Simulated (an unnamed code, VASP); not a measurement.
SrCa7F16 (a cell with a defect) (Fluorite) in VASP and in the unnamed code

```
Sr Ca F
1.0
     0.00000    5.46200    5.46200
     5.46200    0.00000    5.46200
     5.46200    5.46200    0.00000
Sr Ca F
1 7 16
Direct
  0.00000 0.00000 0.00000
  0.00000 0.00000 0.50000
  0.00000 0.50000 0.00000
  0.00000 0.50000 0.50000
  0.50000 0.00000 0.00000
  0.50000 0.00000 0.50000
  0.50000 0.50000 0.00000
  0.50000 0.50000 0.50000
  0.12868 0.12868 0.12868
  0.12868 0.12868 0.61396
  0.12868 0.61396 0.12868
  0.12698 0.62434 0.62434
  0.61396 0.12868 0.12868
  0.62434 0.12698 0.62434
  0.62434 0.62434 0.12698
  0.62434 0.62434 0.62434
  0.37566 0.37566 0.37566
  0.37566 0.37566 0.87302
  0.37566 0.87302 0.37566
  0.38604 0.87132 0.87132
  0.87302 0.37566 0.37566
  0.87132 0.38604 0.87132
  0.87132 0.87132 0.38604
  0.87132 0.87132 0.87132
```

Alike in both runs: task electric field gradients; functional r2SCAN; k mesh 3 × 3 × 3; occupations fermi-dirac, width 0.01 eV; no spin polarisation.

```csv
,VASP,unnamed code
version,VASP 6.6.1,unnamed code
potentials or method,"VASP PAW PBE potentials, release 64 (Sr_sv, Ca_sv, F)","plane-wave PAW, scalar-relativistic"
plane-wave cutoff (eV),520,500
valence electrons in the cell,192,192
```

```tsv
	VASP	unnamed code	unnamed code less VASP
gap on the k mesh at the Fermi level (eV)	7.95	7.97	+0.015
pressure (GPa)	1.7	1.1	-0.57
rms of the force components (eV/Å)	0.009	0.012	+0.0024
Vzz of the field gradient on the site that differs most (V/Å²)	-8.5	-8.7	-0.20
```

Atom by atom the forces differ by 0.004 eV/Å (rms over components). The functional is the same, so the differences come from potentials, cutoffs and numerics. The unnamed code warned: «gradients_without_spin_orbit».

Caveats: the PAW data sets were made with another functional, which shifts forces and pressure a little (VASP). r2SCAN opens gaps a little over a GGA but as a rule still falls short of measured ones.

Time and hardware:

- unnamed code: 17 s of wall time on 1 thread of an Intel Xeon 6975P-C (Granite Rapids), started by `dft run input.yaml --threads 1 --pin off --max-ram 2560MiB --backend cpu --events-out ev --progress --plain --runs-dir out`.

Each run was timed once on a host shared with other jobs, which can slow it. A time includes anything else that the run computed. The unnamed code was a development build.
